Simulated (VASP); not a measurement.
All values below come from PBE GGA with D3 dispersion (Becke-Johnson damping), VASP's PBE PAW potentials (set 64) (plane waves; VASP 6.6.1).

VASP input:

File POSCAR:
```
WS2 slab of WS2/Sb
1
    8.3341170000     0.0000000000     0.0000000000
   -4.1670580000     7.2175570000     0.0000000000
    0.0000000000     0.0000000000    18.1539200000
W S
7 14
Direct
  0.2380950000   0.0476190000   0.5000000000
  0.3809520000   0.4761900000   0.5000000000
  0.5238100000   0.9047620000   0.5000000000
  0.6666670000   0.3333330000   0.5000000000
  0.8095240000   0.7619050000   0.5000000000
  0.9523810000   0.1904760000   0.5000000000
  0.0952380000   0.6190480000   0.5000000000
  0.1904760000   0.2380950000   0.5868660000
  0.1904760000   0.2380950000   0.4131340000
  0.3333330000   0.6666670000   0.5868660000
  0.3333330000   0.6666670000   0.4131340000
  0.4761900000   0.0952380000   0.5868660000
  0.4761900000   0.0952380000   0.4131340000
  0.6190480000   0.5238100000   0.5868660000
  0.6190480000   0.5238100000   0.4131340000
  0.7619050000   0.9523810000   0.5868660000
  0.7619050000   0.9523810000   0.4131340000
  0.9047620000   0.3809520000   0.5868660000
  0.9047620000   0.3809520000   0.4131340000
  0.0476190000   0.8095240000   0.5868660000
  0.0476190000   0.8095240000   0.4131340000
```

**KPOINTS**
```
Regular mesh
0
Gamma
4 4 1
0 0 0
```

INCAR:
```
! general
SYSTEM  = WS2 slab of WS2/Sb
PREC    = Normal
ENCUT   = 350
LREAL   = Auto
LASPH   = .True.
SYMPREC = 1E-4

! electronic loop
EDIFF   = 1E-5
NELM    = 100
NELMIN  = 4
ALGO    = Normal
LMAXMIX = 6

! smearing
ISMEAR  = 0
SIGMA   = 0.05

! functional
GGA     = PE
IVDW    = 12

! ions
IBRION  = 2
NSW     = 70
ISIF    = 2
EDIFFG  = -0.03

! output
LWAVE   = .True.
LCHARG  = .False.

! other
LDIPOL  = .True.
IDIPOL  = 3
DIPOL   = 0.5 0.5 0.5
```

POTCAR, in this order: W S (PBE.64 set). Program: vasp_std.

Question: What will the output report for the number of irreducible k-points (NKPTS), largest plane-wave count, number of space-group operations, FFT grid (NGX, NGY, NGZ)?

Answer: 
| Item | Result |
|---|---|
| number of irreducible k-points (NKPTS) | 4 |
| largest plane-wave count | 16273 |
| number of space-group operations | 6 |
| FFT grid (NGX, NGY, NGZ) | 40 × 40 × 84 |

The cell is a thin slab with vacuum, built from WS2 (2H layered).
